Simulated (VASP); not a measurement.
# MgH2 (P-3m1) in VASP: single point with LDA

Aim: the single point of MgH2 with LDA.

Everything below comes from runs of VASP 6.6.1. Logs are shortened: lines on timing, memory, paths and dates and some standing lists are left out, and cuts for length are marked.

## 1. The structure

It takes space group P-3m1 (No. 164, trigonal). Conventional cell: a = 2.967 Å, b = 2.967 Å, c = 4.184 Å, α = 90.00°, β = 90.00°, γ = 120.00°. Mg (site symmetry -3m) has 6 H at 1.95 Å as nearest neighbours. Around H (site symmetry 3m) lie 3 Mg at 1.95 Å.

The cell was built by a generator and needn't be a form met in nature.

## 2. Single point, LDA

INCAR reads:

```
PREC = Accurate
ENCUT = 520
EDIFF = 1E-7
ISMEAR = 0
SIGMA = 0.01
LREAL = F
LASPH = T
NELM = 80
ALGO = Normal
ISIF = 2
LWAVE = F
LCHARG = T
LELF = T
LVHAR = T
NBANDS = 9
```

KPOINTS reads:

```
Automatic mesh
0
Gamma
  9 9 6
```

POSCAR reads:

```
MgH2
1.0
    2.9671229351     -0.0000000003      0.0000000000
   -1.4835614673      2.5696038381      0.0000000000
    0.0000000000      0.0000000000      4.1835601220
Mg H
1 2
Direct
    0.0000000000      0.0000000000      0.0000000000
    0.3333333333      0.6666666667      0.2234691055
    0.6666666667      0.3333333333      0.7765308945
```

Potentials or basis: VASP PAW LDA potentials, release 64 (Mg, H).

Command:

```
$ cat potpaw_LDA.64/Mg/POTCAR potpaw_LDA.64/H/POTCAR > POTCAR
$ mpirun -np 1 vasp_std > vasp.out
```

OUTCAR:

```text
PREC = Accurate
   ENCUT = 520
   EDIFF = 1E-7
   ISMEAR = 0
   LREAL = F
   LASPH = T
   NELM = 80
   ISIF = 2

 ion  position               nearest neighbor table
   1  0.000  0.000  0.000-   2 1.95   3 1.95   3 1.95   2 1.95   3 1.95   2 1.95
   2  0.333  0.667  0.223-   1 1.95   1 1.95   1 1.95
   3  0.667  0.333  0.777-   1 1.95   1 1.95   1 1.95

  LATTYP: Found a hexagonal cell.
 ALAT       =     2.9671229351
 C/A-ratio  =     1.4099719538

  Lattice vectors:

 A1 = (   2.9671229351,  -0.0000000003,   0.0000000000)
 A2 = (  -1.4835614673,   2.5696038381,   0.0000000000)
 A3 = (   0.0000000000,   0.0000000000,   4.1835601220)

Analysis of symmetry for initial positions (statically):
=====================================================================
 Subroutine PRICEL returns:
 Original cell was already a primitive cell.

 Routine SETGRP: Setting up the symmetry group for a
 hexagonal supercell.

 Subroutine GETGRP returns: Found 12 space group operations
 (whereof 12 operations were pure point group operations)
 out of a pool of 24 trial point group operations.

The static configuration has the point symmetry D_3d.

Analysis of symmetry for dynamics (positions and initial velocities):
=====================================================================
 Subroutine PRICEL returns:
 Original cell was already a primitive cell.

 Routine SETGRP: Setting up the symmetry group for a
 hexagonal supercell.

 Subroutine GETGRP returns: Found 12 space group operations
 (whereof 12 operations were pure point group operations)
 out of a pool of 24 trial point group operations.

The dynamic configuration has the point symmetry D_3d.

 Subroutine INISYM returns: Found 12 space group operations
 (whereof 12 operations are pure point group operations),
 and found     1 'primitive' translations

----------------------------------------------------------------------------------------

                                     Primitive cell

  volume of cell :      31.8968

  direct lattice vectors                    reciprocal lattice vectors
     2.967122935 -0.000000000  0.000000000     0.337026818  0.194582524  0.000000000
    -1.483561467  2.569603838  0.000000000     0.000000000  0.389165048  0.000000000
     0.000000000  0.000000000  4.183560122     0.000000000  0.000000000  0.239030866

  length of vectors
     2.967122935  2.967122935  4.183560122     0.389165048  0.389165048  0.239030866

  position of ions in fractional coordinates (direct lattice)
     0.000000000  0.000000000  0.000000000
     0.333333333  0.666666667  0.223469106
     0.666666667  0.333333333  0.776530894

  ion indices of the primitive-cell ions
   primitive index   ion index
                 1           1
                 2           2
                 3           3

----------------------------------------------------------------------------------------

 KPOINTS: Automatic mesh

Automatic generation of k-mesh.
 Grid dimensions read from file:
 generate k-points for:    9    9    6

 Generating k-lattice:

  Cartesian coordinates                     Fractional coordinates (reciprocal lattice)
     0.037447424  0.021620280  0.000000000     0.111111111  0.000000000  0.000000000
     0.000000000  0.043240561  0.000000000     0.000000000  0.111111111  0.000000000
     0.000000000  0.000000000  0.039838478     0.000000000  0.000000000  0.166666667

  Length of vectors
     0.043240561  0.043240561  0.039838478

  Shift w.r.t. Gamma in fractional coordinates (k-lattice)
     0.000000000  0.000000000  0.000000000

 Subroutine IBZKPT returns following result:
 ===========================================

 Found     62 irreducible k-points:

 Following reciprocal coordinates:
            Coordinates               Weight
  0.000000  0.000000  0.000000      1.000000
  0.111111 -0.000000  0.000000      6.000000
  0.222222 -0.000000  0.000000      6.000000
  0.333333 -0.000000  0.000000      6.000000
  0.444444 -0.000000  0.000000      6.000000
  0.111111  0.111111  0.000000      6.000000
[... 16 lines left out ...]
  0.222222  0.111111  0.166667     12.000000
 -0.111111  0.333333  0.166667     12.000000
 [... further k-points ...]
   k-points           NKPTS =     62   k-points in BZ     NKDIM =     62   number of bands    NBANDS=      9
   number of dos      NEDOS =    301   number of ions     NIONS =      3
   total plane-waves  NPLWV =  18432
   dimension x,y,z NGX =    24 NGY =   24 NGZ =   32
   dimension x,y,z NGXF=    48 NGYF=   48 NGZF=   64
   ions per type =               1   2
   NGX,Y,Z   is equivalent  to a cutoff of  13.45, 13.45, 12.72 a.u.
   NGXF,Y,Z  is equivalent  to a cutoff of  26.89, 26.89, 25.43 a.u.
 SYSTEM =  unknown system
   PREC   = accura    normal or accurate (medium, high low for compatibility)
   ISTART =      0    job   : 0-new  1-cont  2-samecut
   ICHARG =      2    charge: 1-file 2-atom 10-const
   ISPIN  =      1    spin polarized calculation?
   LNONCOLLINEAR =      F non collinear calculations
   LSORBIT =      F    spin-orbit coupling
   LASPH  =      T    aspherical Exc in radial PAW
   ENCUT  =  520.0 eV  38.22 Ry    6.18 a.u.   5.52  5.52  7.78*2*pi/ulx,y,z
   NELM   =     80;   NELMIN=  2; NELMDL= -5     # of ELM steps
   EDIFF  = 0.1E-06   stopping-criterion for ELM
   LREAL  =      F    real-space projection
   EDIFFG = 0.1E-05   stopping-criterion for IOM
   NSW    =      0    number of steps for IOM
   IBRION =     -1    ionic relax: 0-MD 1-quasi-New 2-CG
   NFREE  =      0    steps in history (QN), initial steepest desc. (CG)
   ISIF   =      2    stress and relaxation
   ISYM   =      2    0-nonsym 1-usesym 2-fastsym
   POTIM  = 0.5000    time-step for ionic-motion
   TEBEG  =    0.0;   TEEND  =   0.0 temperature during run
   PSTRESS=    0.0 pullay stress
   NELECT =       4.0000    total number of electrons
   NUPDOWN=      -1.0000    fix difference up-down
   EMIN   =  10.00;   EMAX   =-10.00  energy-range for DOS
   EFERMI =   0.00;   METHOD = LEGACY
   ISMEAR =     0;   SIGMA  =   0.01  broadening in eV -4-tet -1-fermi 0-gaus
   EFERMI_NEDOS =   21; number of points for ismear=-14 and -15
   IALGO  =     38    algorithm
   IMIX   =      4    mixing-type and parameters
     AMIX     =   0.40;   BMIX     =  1.00
     AMIX_MAG =   1.60;   BMIX_MAG =  1.00
  volume/ion in A,a.u.               =      10.63        71.75
  Fermi-wavevector in a.u.,A,eV,Ry     =   0.819431  1.548500  9.135860  0.671467
  Thomas-Fermi vector in A             =   1.930234
   LORBIT       =      0    0 simple, 1 ext, 2 COOP (PROOUT), +10 PAW based schemes
   GGA     = CA    functional components
   LHFCALC =     F    Hartree Fock is set to
   AEXX    =    0.0000 exact exchange contribution
   IVDW    =     0    specifies the selected vdW correction
   LEPSILON=     F    determine dielectric tensor
   LRPA    =     F    only Hartree local field effects (RPA)
 non-spin polarized calculation
 Gauss-broadening in eV      SIGMA  =   0.01
  energy-cutoff  :      520.00
  volume of cell :       31.90
 maximum number of plane-waves:       915
 NGX is ok and might be reduce to    24
   NGX = 11   NGY = 11   NGZ = 15

 number of electron       3.9999999 magnetization

 Free energy of the ion-electron system (eV)
  ---------------------------------------------------
  ext. energy  EPLUGINS =         0.00000000
  ---------------------------------------------------
  free energy    TOTEN  =        -9.22589296 eV

  energy without entropy =       -9.22589296  energy(sigma->0) =       -9.22589296

 E-fermi :  -0.7011     XC(G=0):  -8.5356

 val. band max:       -0.7885741915   @ k =   0.2222   0.1111   0.0000
 cond. band min:       2.7648545200   @ k =   0.4444  -0.0000   0.3333
 fundamental gap:      3.5534287115
 Fermi energy:        -0.7010600502

 k-point     1 :       0.0000    0.0000    0.0000
  band No.  band energies     occupation
      1      -7.5397      2.00000
      2      -1.4049      2.00000
      3       4.2905      0.00000
      4      12.2146      0.00000
      5      13.8386      0.00000
      6      13.8386      0.00000
      7      14.0909      0.00000
      8      16.2105      0.00000
      9      16.2105      0.00000

 k-point     2 :       0.1111   -0.0000    0.0000
  band No.  band energies     occupation
      1      -7.2833      2.00000
      2      -1.2674      2.00000
      3       4.5522      0.00000
      4       9.7531      0.00000
      5      12.4308      0.00000
      6      12.9075      0.00000
      7      15.3395      0.00000
      8      17.4725      0.00000
      9      17.4888      0.00000

 k-point     3 :       0.2222   -0.0000    0.0000
  band No.  band energies     occupation
      1      -6.5298      2.00000
      2      -0.9476      2.00000
      3       5.2611      0.00000
      4       6.8944      0.00000
      5      10.3265      0.00000
      6      11.7079      0.00000
      7      14.4331      0.00000
      8      16.2261      0.00000
      9      18.1632      0.00000

 k-point     4 :       0.3333   -0.0000    0.0000
  band No.  band energies     occupation
      1      -5.3388      2.00000
      2      -0.8657      2.00000
      3       4.5390      0.00000
      4       6.7870      0.00000
      5       8.4378      0.00000
      6      10.8588      0.00000
      7      12.2243      0.00000
      8      14.9073      0.00000
      9      16.2237      0.00000

 k-point     5 :       0.4444   -0.0000    0.0000
  band No.  band energies     occupation
      1      -3.9325      2.00000
      2      -1.6537      2.00000
      3       3.9556      0.00000
      4       7.0085      0.00000
      5       8.4483      0.00000
      6      10.3686      0.00000
      7      10.4281      0.00000
      8      13.2987      0.00000
      9      15.6973      0.00000

 k-point     6 :       0.1111    0.1111    0.0000
  band No.  band energies     occupation
      1      -6.7782      2.00000
      2      -1.0343      2.00000
      3       5.0542      0.00000
      4       7.8460      0.00000
      5       9.8039      0.00000
      6      13.1140      0.00000
      7      14.8891      0.00000
      8      17.0072      0.00000
      9      17.2348      0.00000
[... 169 lines left out ...]
 k-point    21 :       0.0000    0.4444    0.1667
  band No.  band energies     occupation
      1      -3.8032      2.00000
      2      -1.6796      2.00000
      3       3.7128      0.00000
      4       5.7528      0.00000
      5       8.8836      0.00000
      6      10.5761      0.00000
      7      12.2871      0.00000
      8      13.7908      0.00000
      9      14.9947      0.00000

 k-point    22 :       0.1111    0.1111    0.1667
  band No.  band energies     occupation
      1      -6.6146      2.00000
      2      -1.6588      2.00000
      3       5.6936      0.00000
      4       8.3533      0.00000
      5       9.9017      0.00000
      6      12.7446      0.00000
      7      14.5724      0.00000
      8      16.3668      0.00000
      9      17.3683      0.00000

 k-point    23 :       0.2222    0.1111    0.1667
  band No.  band energies     occupation
      1      -5.6457      2.00000
      2      -1.2158      2.00000
      3       4.7130      0.00000
      4       8.0203      0.00000
      5       8.2193      0.00000
      6      10.7185      0.00000
      7      13.1284      0.00000
      8      14.7078      0.00000
      9      17.7447      0.00000

 k-point    24 :      -0.1111    0.3333    0.1667
  band No.  band energies     occupation
      1      -5.6463      2.00000
      2      -1.2333      2.00000
      3       5.2599      0.00000
      4       6.7611      0.00000
      5       8.5509      0.00000
      6      10.8051      0.00000
      7      13.3345      0.00000
      8      15.8274      0.00000
      9      17.5122      0.00000

 [... further k-points ...]

------------------------ aborting loop because EDIFF is reached ----------------------------------------

  FORCE on cell =-STRESS in cart. coord.  units (eV):
  Direction    XX          YY          ZZ          XY          YZ          ZX
  --------------------------------------------------------------------------------------
  -------------------------------------------------------------------------------------
  Total       -0.0769542     -0.0769542     -0.0686886      0.0000000      0.0000000     -0.0000000
  in kB       -3.8654048     -3.8654048     -3.4502266      0.0000000      0.0000000     -0.0000000
  external PRESSURE =      -3.7270121 kB  Pullay stress =       0.0000000 kB

 VOLUME and BASIS-vectors are now :
 -----------------------------------------------------------------------------
  energy-cutoff  :      520.00
  volume of cell :       31.90
      direct lattice vectors                 reciprocal lattice vectors
     2.967122935 -0.000000000  0.000000000     0.337026818  0.194582524  0.000000000
    -1.483561467  2.569603838  0.000000000     0.000000000  0.389165048  0.000000000
     0.000000000  0.000000000  4.183560122     0.000000000  0.000000000  0.239030866

 POSITION                                       TOTAL-FORCE (eV/Angst)
 -----------------------------------------------------------------------------------
      0.00000      0.00000      0.00000        -0.000000     -0.000000     -0.000000
      0.00000      1.71307      0.93490         0.000000      0.000000      0.001295
      1.48356      0.85653      3.24866        -0.000000     -0.000000     -0.001295
 -----------------------------------------------------------------------------------
    total drift:                                0.000000     -0.000000      0.000000

  FREE ENERGIE OF THE ION-ELECTRON SYSTEM (eV)
  ---------------------------------------------------
  free  energy   TOTEN  =        -9.2258929597 eV

  energy  without entropy=       -9.2258929597  energy(sigma->0) =       -9.22589296
```

Wall time 21 s (1 thread of AMD EPYC 7R43 (Zen 3), shared host); peak memory 0.11 GiB.

Results:

- Free energy: -9.2259 eV
- Pressure: -0.4 GPa
- Band gap on the k mesh: 3.55 eV, indirect (least direct gap 4.50 eV)

Caveat: an odd mesh through Γ misses points on the zone boundary, where band edges often lie.
